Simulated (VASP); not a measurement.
# RbMgF3 (001), MgF2 faces, 3 units: relaxation and electronic structure, part 3 of 3

Wanted: how RbMgF3 (001), MgF2 faces, 3 units relaxes, and what it costs to take an electron out.

VASP 6.6.1; PBE; plane waves and PAW (Mg, F, Rb_pv).

So far. Step 2 (Relaxing the slab): The run ended after 23 ionic steps, 0.236 eV below its first step, once the forces on the free atoms met EDIFFG = -0.03. Step 3 (Potential and states of the slab): The vacuum level lies 7.51 eV above the highest filled level at the upper face; both faces agree, as the slab has next to no dipole.

**4. The slab in a field, field -0.1**

A field across the slab, with the atoms held, gives the electronic response: the dipole changes linearly with the field, and the energy has a linear term from the slab's own dipole and a quadratic one from its polarisability.

INCAR reads:

```
SYSTEM = Rb3Mg4F11
PREC = Normal
ENCUT = 400
EDIFF = 1E-06
NELM = 120
ISMEAR = 0
SIGMA = 0.05
LREAL = Auto
ALGO = Fast
GGA = PE
NBANDS = 71
LORBIT = 11
LWAVE = .FALSE.
LCHARG = .FALSE.
KPAR = 4
LASPH = .TRUE.
IDIPOL = 3
LDIPOL = .TRUE.
DIPOL = 0.5 0.5 0.5
EFIELD = -0.1
LVHAR = .TRUE.
```

POSCAR reads:

```
Rb3Mg4F11
1.0
    4.0600000000      0.0000000000      0.0000000000
    0.0000000000      4.0600000000      0.0000000000
    0.0000000000      0.0000000000     30.1800000000
Mg F Rb
4 11 3
Direct
    0.5000000000      0.5000000000      0.2942207862
    0.5000000000      0.5000000000      0.4307408357
    0.5000000000      0.5000000000      0.5692591643
    0.5000000000      0.5000000000      0.7057792138
    0.0000000000      0.5000000000      0.2891703468
    0.5000000000      0.0000000000      0.2891703468
    0.5000000000      0.5000000000      0.3613547643
    0.0000000000      0.5000000000      0.4303424379
    0.5000000000      0.0000000000      0.4303424379
    0.5000000000      0.5000000000      0.5000000000
    0.0000000000      0.5000000000      0.5696575621
    0.5000000000      0.0000000000      0.5696575621
    0.5000000000      0.5000000000      0.6386452357
    0.0000000000      0.5000000000      0.7108296532
    0.5000000000      0.0000000000      0.7108296532
    0.0000000000      0.0000000000      0.3590622571
    0.0000000000      0.0000000000      0.5000000000
    0.0000000000      0.0000000000      0.6409377429
```

KPOINTS reads:

```
Automatic mesh
0
Gamma
6 6 1
0 0 0
```

The projector-augmented-wave data sets are Mg, F and Rb_pv (PBE family, release 64).

The run is started by

```sh
> mpirun -np 4 vasp_std
```

The log of the run:

```text
[... set-up lines as in an earlier step ...]
 entering main loop
       N       E                     dE             d eps       ncg     rms          rms(c)
DAV:   1     0.931237393562E+03    0.93124E+03   -0.42904E+04  1452   0.104E+03
DAV:   2     0.126574381059E+02   -0.91858E+03   -0.89263E+03  1800   0.318E+02
DAV:   3    -0.941641563584E+02   -0.10682E+03   -0.10632E+03  1657   0.114E+02
DAV:   4    -0.959332397149E+02   -0.17691E+01   -0.17667E+01  1712   0.168E+01
DAV:   5    -0.959554206771E+02   -0.22181E-01   -0.22172E-01  1768   0.179E+00    0.173E+01
RMM:   6    -0.872216409218E+02    0.87338E+01   -0.31252E+01  1704   0.184E+01    0.758E+00
RMM:   7    -0.871735992590E+02    0.48042E-01   -0.25234E+00  1764   0.427E+00    0.582E+00
RMM:   8    -0.870430852122E+02    0.13051E+00   -0.69744E-01  1738   0.407E+00    0.141E+00
RMM:   9    -0.870087060171E+02    0.34379E-01   -0.15832E-01  1775   0.122E+00    0.338E-01
RMM:  10    -0.870016841833E+02    0.70218E-02   -0.47999E-02  1764   0.665E-01    0.320E-01
RMM:  11    -0.869954254789E+02    0.62587E-02   -0.10871E-02  1770   0.303E-01    0.109E-01
RMM:  12    -0.869967656364E+02   -0.13402E-02   -0.87997E-03  1778   0.290E-01    0.139E-01
RMM:  13    -0.869968909815E+02   -0.12535E-03   -0.43654E-03  1781   0.184E-01    0.265E-02
RMM:  14    -0.869977616088E+02   -0.87063E-03   -0.67843E-04  1777   0.736E-02    0.266E-02
RMM:  15    -0.869986162556E+02   -0.85465E-03   -0.44781E-04  1776   0.636E-02    0.353E-02
RMM:  16    -0.869991261566E+02   -0.50990E-03   -0.30836E-04  1780   0.560E-02    0.188E-02
RMM:  17    -0.869992388014E+02   -0.11264E-03   -0.33343E-05  1744   0.162E-02    0.962E-03
RMM:  18    -0.869992922847E+02   -0.53483E-04   -0.27326E-05  1697   0.167E-02    0.443E-03
RMM:  19    -0.869993358164E+02   -0.43532E-04   -0.60009E-06  1447   0.674E-03    0.119E-03
RMM:  20    -0.869993522211E+02   -0.16405E-04   -0.16815E-06  1300   0.270E-03    0.733E-04
RMM:  21    -0.869993804484E+02   -0.28227E-04   -0.13633E-06  1286   0.297E-03    0.137E-03
RMM:  22    -0.869993898549E+02   -0.94065E-05   -0.41691E-07  1165   0.208E-03    0.475E-04
RMM:  23    -0.869993924190E+02   -0.25641E-05   -0.10261E-07  1001   0.112E-03    0.150E-04
RMM:  24    -0.869993929247E+02   -0.50572E-06   -0.29968E-08   937   0.816E-04
   1 F= -.86999393E+02 E0= -.86999393E+02  d E =-.134503E-14
```

The job ended after 46 s (4 MPI ranks of Intel Xeon Platinum 8488C (Sapphire Rapids), shared host; peak memory 1.3 GiB).

Parts of OUTCAR (step 4):

```text
The static configuration has the point symmetry D_4h.

 Found     10 irreducible k-points:

   NELECT =     106.0000    total number of electrons

 dipolmoment           0.000000      0.000000     -0.075139 electrons x Angstroem

 E-fermi :  -4.4577

 k-point     1 :       0.0000    0.0000    0.0000
  band No.  band energies     occupation
    ...
     49      -5.7587      2.00000
     50      -5.7587      2.00000
     51      -5.4650      2.00000
     52      -5.1870      2.00000
     53      -5.1870      2.00000
     54       0.6313      0.00000
     55       1.3172      0.00000
     56       1.7909      0.00000
     57       2.0875      0.00000
     58       2.7074      0.00000
    ...

 k-point     2 :       0.1667    0.0000    0.0000
  band No.  band energies     occupation
    ...
     49      -5.8346      2.00000
     50      -5.7426      2.00000
     51      -5.4737      2.00000
     52      -5.2954      2.00000
     53      -5.2641      2.00000
     54       0.9585      0.00000
     55       1.6879      0.00000
     56       2.1234      0.00000
     57       2.4087      0.00000
     58       3.0273      0.00000
    ...

  Total      -12.9995221    -12.9995221    -12.6277382      0.0000000      0.0000000     -0.0000000
  in kB      -41.8665010    -41.8665010    -40.6691268      0.0000000      0.0000000     -0.0000000
  external PRESSURE =     -41.4673762 kB  Pullay stress =       0.0000000 kB

 POSITION                                       TOTAL-FORCE (eV/Angst)
 -----------------------------------------------------------------------------------
      2.03000      2.03000      8.87958         0.000000      0.000000      0.102997
      2.03000      2.03000     12.99976         0.000000     -0.000000      0.086639
      2.03000      2.03000     17.18024         0.000000     -0.000000      0.104230
      2.03000      2.03000     21.30042         0.000000     -0.000000      0.083367
      0.00000      2.03000      8.72716        -0.000000     -0.000000     -0.027671
      2.03000      0.00000      8.72716         0.000000     -0.000000     -0.027671
      2.03000      2.03000     10.90569         0.000000     -0.000000     -0.072982
      0.00000      2.03000     12.98773         0.000000     -0.000000     -0.047584
      2.03000      0.00000     12.98773         0.000000     -0.000000     -0.047584
      2.03000      2.03000     15.09000         0.000000     -0.000000     -0.057021
      0.00000      2.03000     17.19227         0.000000     -0.000000     -0.046971
      2.03000      0.00000     17.19227         0.000000     -0.000000     -0.046971
      2.03000      2.03000     19.27431         0.000000     -0.000000     -0.040677
      0.00000      2.03000     21.45284        -0.000000      0.000000     -0.066227
      2.03000      0.00000     21.45284         0.000000     -0.000000     -0.066227
      0.00000      0.00000     10.83650         0.000000     -0.000000      0.032956
      0.00000      0.00000     15.09000         0.000000     -0.000000      0.056390
      0.00000      0.00000     19.34350         0.000000      0.000000      0.081008
 -----------------------------------------------------------------------------------
    total drift:                               -0.000000     -0.000000      0.000529

  FREE ENERGIE OF THE ION-ELECTRON SYSTEM (eV)
  ---------------------------------------------------
  free  energy   TOTEN  =       -86.9993929247 eV

  energy  without entropy=      -86.9993929247  energy(sigma->0) =      -86.99939292

 vacuum level on the upper side and lower side of the slab         3.558         1.445

 total charge
# of ion       s       p       d       tot
------------------------------------------
    1        0.111   0.126   0.058   0.295
    2        0.113   0.136   0.064   0.313
    3        0.113   0.136   0.064   0.313
    4        0.110   0.126   0.058   0.294
    5        1.764   4.403   0.000   6.167
    6        1.764   4.403   0.000   6.167
    7        1.766   4.414   0.000   6.180
    8        1.765   4.418   0.000   6.183
    9        1.765   4.418   0.000   6.183
   10        1.765   4.409   0.000   6.175
   11        1.765   4.418   0.000   6.183
   12        1.765   4.418   0.000   6.183
   13        1.766   4.414   0.000   6.180
   14        1.764   4.403   0.000   6.167
   15        1.764   4.403   0.000   6.167
   16        0.061   6.066   0.094   6.221
   17        0.062   6.071   0.096   6.228
   18        0.061   6.066   0.094   6.222
--------------------------------------------------
tot         20.044  67.248   0.527  87.819

[... 8 parts as in an earlier step ...]

[... 5 further parts left out ...]
```

This step gave:

* electronic cycles: 24
* free energy (TOTEN): -86.9994 eV
* Fermi energy: -4.458 eV
* dipole moment: 0, 0, -0.07514 e·Å
* gap on the k-mesh: 5.349 eV
* least direct gap on the k-mesh: 5.818 eV

The planar average of the electrostatic potential oscillates, so the rows of the table below give means over windows of 1 Å about each position, cut where the curve ends. Its maxima inside the range that stand out by 2 % of the span (Å: eV): 6.7: 6.51, 10.2: 4.50, 11.7: 4.72, 14.4: 4.90, 15.8: 4.95, 18.6: 5.05, 20.0: 4.93, 29.8: 8.02. Its minima: 0.4: 5.90, 8.8: -5.04, 10.9: 1.71, 13.0: -5.49, 15.1: 1.99, 17.2: -5.29, 19.3: 2.10, 21.4: -4.47.

Zero at the Fermi level. Table of planar average of the electrostatic potential by height; means over each step:

| height (Å) | planar average of the electrostatic potential (eV) |
| --- | --- |
| 0 | 6.21 |
| 1 | 5.96 |
| 2 | 6.06 |
| 3 | 6.16 |
| 4 | 6.26 |
| 5 | 6.36 |
| 6 | 6.46 |
| 7 | 6.46 |
| 8 | 3.51 |
| 9 | -2.20 |
| 10 | 3.86 |
| 11 | 2.63 |
| 12 | 3.71 |
| 13 | -3.26 |
| 14 | 3.81 |
| 15 | 2.89 |
| 16 | 4.33 |
| 17 | -2.55 |
| 18 | 2.92 |
| 19 | 3.34 |
| 20 | 4.27 |
| 21 | -0.427 |
| 22 | 2.31 |
| 23 | 7.17 |
| 24 | 7.43 |
| 25 | 7.54 |
| 26 | 7.64 |
| 27 | 7.74 |
| 28 | 7.84 |
| 29 | 7.94 |
| 30 | 7.89 |

Force by atom:

| atom | x (eV/Å) | y (eV/Å) | z (eV/Å) | size |
| --- | --- | --- | --- | --- |
| Mg1 | 0.000 | 0.000 | 0.103 | 0.103 |
| Mg2 | 0.000 | 0.000 | 0.087 | 0.087 |
| Mg3 | 0.000 | 0.000 | 0.104 | 0.104 |
| Mg4 | 0.000 | 0.000 | 0.083 | 0.083 |
| F5 | 0.000 | 0.000 | -0.028 | 0.028 |
| F6 | 0.000 | 0.000 | -0.028 | 0.028 |
| F7 | 0.000 | 0.000 | -0.073 | 0.073 |
| F8 | 0.000 | 0.000 | -0.048 | 0.048 |
| F9 | 0.000 | 0.000 | -0.048 | 0.048 |
| F10 | 0.000 | 0.000 | -0.057 | 0.057 |
| F11 | 0.000 | 0.000 | -0.047 | 0.047 |
| F12 | 0.000 | 0.000 | -0.047 | 0.047 |
| F13 | 0.000 | 0.000 | -0.041 | 0.041 |
| F14 | 0.000 | 0.000 | -0.066 | 0.066 |
| F15 | 0.000 | 0.000 | -0.066 | 0.066 |
| Rb16 | 0.000 | 0.000 | 0.033 | 0.033 |
| Rb17 | 0.000 | 0.000 | 0.056 | 0.056 |
| Rb18 | 0.000 | 0.000 | 0.081 | 0.081 |

VASP counts the dipole in electrons times Å, so a positive number points the physical dipole along −c. A positive EFIELD is likewise a physical field along −c.

Energy at zero smearing: -86.99939 eV.

**5. The slab in a field, field 0.1**

Edit INCAR of step 4 so:

```diff
@@ -19,3 +19,3 @@
 DIPOL = 0.5 0.5 0.5
-EFIELD = -0.1
+EFIELD = 0.1
 LVHAR = .TRUE.
```

POSCAR is that of step 4.

KPOINTS is that of step 4.

The run is started by

```sh
> mpirun -np 4 vasp_std
```

The log of the run:

```text
[... set-up lines as in an earlier step ...]
 entering main loop
       N       E                     dE             d eps       ncg     rms          rms(c)
DAV:   1     0.931604875388E+03    0.93160E+03   -0.42898E+04  1452   0.104E+03
DAV:   2     0.117211675812E+02   -0.91988E+03   -0.89344E+03  1832   0.318E+02
DAV:   3    -0.942011989606E+02   -0.10592E+03   -0.10543E+03  1680   0.114E+02
DAV:   4    -0.959336650243E+02   -0.17325E+01   -0.17302E+01  1720   0.166E+01
[...]
RMM:  22    -0.869993898183E+02   -0.80294E-05   -0.29097E-07  1159   0.167E-03    0.523E-04
RMM:  23    -0.869993923972E+02   -0.25789E-05   -0.10635E-07  1001   0.110E-03    0.165E-04
RMM:  24    -0.869993929285E+02   -0.53128E-06   -0.14668E-08   783   0.727E-04
   1 F= -.86999393E+02 E0= -.86999393E+02  d E =-.508871E-18
```

Wall time 46 s (4 MPI ranks); peak memory 1.3 GiB.

Parts of OUTCAR (step 5):

```text
  Total      -12.9981447    -12.9981447    -12.6263852      0.0000000     -0.0000000      0.0000000
  in kB      -41.8620650    -41.8620650    -40.6647693      0.0000000     -0.0000000      0.0000000
  external PRESSURE =     -41.4629664 kB  Pullay stress =       0.0000000 kB

 POSITION                                       TOTAL-FORCE (eV/Angst)
 -----------------------------------------------------------------------------------
      2.03000      2.03000      8.87958         0.000000      0.000000     -0.083366
      2.03000      2.03000     12.99976         0.000000      0.000000     -0.104225
      2.03000      2.03000     17.18024         0.000000      0.000000     -0.086641
      2.03000      2.03000     21.30042        -0.000000      0.000000     -0.102990
      0.00000      2.03000      8.72716         0.000000      0.000000      0.066229
      2.03000      0.00000      8.72716        -0.000000      0.000000      0.066229
      2.03000      2.03000     10.90569         0.000000      0.000000      0.040677
      0.00000      2.03000     12.98773         0.000000      0.000000      0.046991
      2.03000      0.00000     12.98773         0.000000      0.000000      0.046991
      2.03000      2.03000     15.09000         0.000000      0.000000      0.057032
      0.00000      2.03000     17.19227        -0.000000      0.000000      0.047525
      2.03000      0.00000     17.19227         0.000000      0.000000      0.047525
      2.03000      2.03000     19.27431         0.000000      0.000000      0.072989
      0.00000      2.03000     21.45284         0.000000     -0.000000      0.027686
[...]
-----------------------------------------------------------------------------------
    total drift:                                0.000000     -0.000000     -0.000610

  FREE ENERGIE OF THE ION-ELECTRON SYSTEM (eV)
  ---------------------------------------------------
  free  energy   TOTEN  =       -86.9993929285 eV

  energy  without entropy=      -86.9993929285  energy(sigma->0) =      -86.99939293

[... 2 parts as in an earlier step ...]

[... 1 further part left out ...]
[key lines of the parts left out:]
E-fermi :  -4.4223
```

Numbers from this step:

| Item | Value |
| --- | --- |
| Fermi energy | -4.422 eV |
| dipole moment | 0, 0, 0.07514 e·Å |

Energy at zero smearing: -86.99939 eV.

**6. Putting the energies together**

This step: slab, PBE; plane waves and PAW (VASP 6.6.1).

Derived from the runs above.

This step gave:

```
polarisability per area of the slab or monolayer : 0.6564 Å
ionisation potential at the upper face           : 7.506 eV
```

VASP counts both for electrons: a positive EFIELD is a field along -c, and a positive dipole, in electrons times A, points along -c. Field, by row:

| EFIELD (eV/Å) | dipole along z (e Å) | energy change (eV) |
| --- | --- | --- |
| -0.1 | -0.07514 | -0.003756 |
| 0 | 0 | 0 |
| 0.1 | 0.07514 | -0.003756 |

The polarisability is the slope of the dipole against the field, as a volume for each unit of area.

**7. Slab, other settings: LMAXMIX = 4**

This step: PBE; plane waves and PAW (Mg, F, Rb_pv) (VASP 6.6.1).

The run is repeated with some settings moved, to see what they change.

Edit INCAR of step 5 so:

```diff
@@ -19,3 +19,4 @@
 DIPOL = 0.5 0.5 0.5
-EFIELD = 0.1
 LVHAR = .TRUE.
+LVACPOTAV = .TRUE.
+LMAXMIX = 4
```

POSCAR is that of step 5.

KPOINTS is that of step 5.

The run is started by

```sh
> mpirun -np 4 vasp_std
```

The log of the run:

```text
[... set-up lines as in an earlier step ...]
 entering main loop
       N       E                     dE             d eps       ncg     rms          rms(c)
DAV:   1     0.933015671097E+03    0.93302E+03   -0.42888E+04  1452   0.104E+03
DAV:   2     0.113887093429E+02   -0.92163E+03   -0.89604E+03  1824   0.318E+02
DAV:   3    -0.942420269327E+02   -0.10563E+03   -0.10515E+03  1664   0.113E+02
DAV:   4    -0.959279952602E+02   -0.16860E+01   -0.16840E+01  1696   0.164E+01
[...]
RMM:  22    -0.869956348678E+02   -0.49269E-05   -0.48173E-07  1157   0.240E-03    0.217E-04
RMM:  23    -0.869956372991E+02   -0.24313E-05   -0.66107E-08   999   0.102E-03    0.104E-04
RMM:  24    -0.869956375391E+02   -0.24001E-06   -0.96422E-09   837   0.661E-04
 [... a notice as in an earlier step ...]

   1 F= -.86995638E+02 E0= -.86995638E+02  d E =-.114992E-10
```

The job ended after 46 s (4 MPI ranks; peak memory 1.3 GiB).

OUTCAR, selected parts (step 7):

```text
  Total      -12.9995236    -12.9995236    -12.6220780      0.0000000      0.0000000      0.0000000
  in kB      -41.8665059    -41.8665059    -40.6508975      0.0000000      0.0000000      0.0000000
  external PRESSURE =     -41.4613031 kB  Pullay stress =       0.0000000 kB

 POSITION                                       TOTAL-FORCE (eV/Angst)
 -----------------------------------------------------------------------------------
      2.03000      2.03000      8.87958        -0.000000     -0.000000      0.009972
      2.03000      2.03000     12.99976         0.000000     -0.000000     -0.008785
      2.03000      2.03000     17.18024        -0.000000     -0.000000      0.008785
      2.03000      2.03000     21.30042        -0.000000     -0.000000     -0.009972
      0.00000      2.03000      8.72716        -0.000000      0.000000      0.019322
      2.03000      0.00000      8.72716         0.000000      0.000000      0.019322
      2.03000      2.03000     10.90569        -0.000000     -0.000000     -0.016161
      0.00000      2.03000     12.98773         0.000000     -0.000000     -0.000281
      2.03000      0.00000     12.98773        -0.000000     -0.000000     -0.000281
      2.03000      2.03000     15.09000        -0.000000     -0.000000      0.000000
      0.00000      2.03000     17.19227        -0.000000     -0.000000      0.000281
      2.03000      0.00000     17.19227         0.000000      0.000000      0.000281
      2.03000      2.03000     19.27431         0.000000     -0.000000      0.016161
      0.00000      2.03000     21.45284        -0.000000      0.000000     -0.019322
[...]
-----------------------------------------------------------------------------------
    total drift:                               -0.000000     -0.000000     -0.000000

  FREE ENERGIE OF THE ION-ELECTRON SYSTEM (eV)
  ---------------------------------------------------
  free  energy   TOTEN  =       -86.9956375391 eV

  energy  without entropy=      -86.9956375391  energy(sigma->0) =      -86.99563754

[... 2 parts as in an earlier step ...]

[... 1 further part left out ...]
[key lines of the parts left out:]
E-fermi :  -4.7898
```

LMAXMIX acts on the way to self-consistency or on speed; a fully converged result doesn't depend on them, though slow mixing can meet EDIFF with the stress still off.

Numbers from this step:

* free energy (TOTEN): -86.9956 eV
* Fermi energy: -4.790 eV
* dipole moment: 0, 0, 0 e·Å
* vacuum levels: 2.491, 2.491 eV
* gap on the k-mesh: 5.965 eV
* least direct gap on the k-mesh: 6.433 eV

Settings moved on purpose: LMAXMIX = 4.

Against the run that it repeats, NBANDS also differs.

The two runs compared:

| quantity | this run | the run it repeats | difference |
| --- | --- | --- | --- |
| energy at zero smearing (eV) | -86.996 | -86.996 | -1.2e-7 |
| free energy (TOTEN) (eV) | -86.996 | -86.996 | -1.2e-7 |
| Fermi energy (eV) | -4.7898 | -4.7697 | -0.0201 |
| gap on the k-mesh (eV) | 5.9654 | 5.9653 | 1.0e-4 |
| electronic cycles | 24 | 23 | 1 |

The energy stays within 0.1 meV an atom.

**8. The ladder**

Times are for 4 MPI ranks of Intel Xeon Platinum 8488C (Sapphire Rapids), shared host. The runs compared:

| no. | run | electronic cycles | bands | VBM (eV) | CBM (eV) | gap on the k-mesh (eV) | time | memory (GiB) |
| --- | --- | --- | --- | --- | --- | --- | --- | --- |
| 1 | work function of the clean slab | 23 | 96 | -5.005 | 0.9601 | 5.965 | 54 s | 0.74 |
| 2 | field series | 24 | 71 | -4.718 | 0.6313 | 5.349 | 46 s | 1.3 |
| 3 | field series | 24 | 71 | -4.718 | 0.6313 | 5.349 | 46 s | 1.3 |
| 4 | slab, other settings | 24 | 71 | -5.005 | 0.9602 | 5.965 | 46 s | 1.3 |

**9. Outcome**

```yaml
ionisation_potential_of_the_slab: 7.51 eV
polarisability_per_area_of_the_slab_or_monolayer: 0.656 Å
```

In words: The ionisation potential is 7.51 eV at both faces. The slab's composition differs from the bulk's (RbMgF3). The atom that ends on top (F) moved outwards by 0.27 Å, counted from the mean of all atoms. Semilocal band edges put the ionisation potential too low and the gap too small. The cell in the plane was kept as given and was not relaxed here. The slab has a gap, so the level below the vacuum is counted from the highest filled level.

[Lines on the potential files, build, host, timing and source positions are cut from VASP's logs without a mark.]

[Logs are printed without paths, hosts, clocks, repeated set-up lines and the standing remarks that a program may print on its own settings, such as how far it seeks lower states.]

[Hosts, paths, dates, database ids (printed as entryN), source tags and the programs' standing remarks are cut or masked in the printed files.]

[In band tables of VASP the shares of atoms and orbitals are scaled to a sum of 1 inside the atoms' spheres.]

[Runs that stopped without an error message from VASP are left out.]
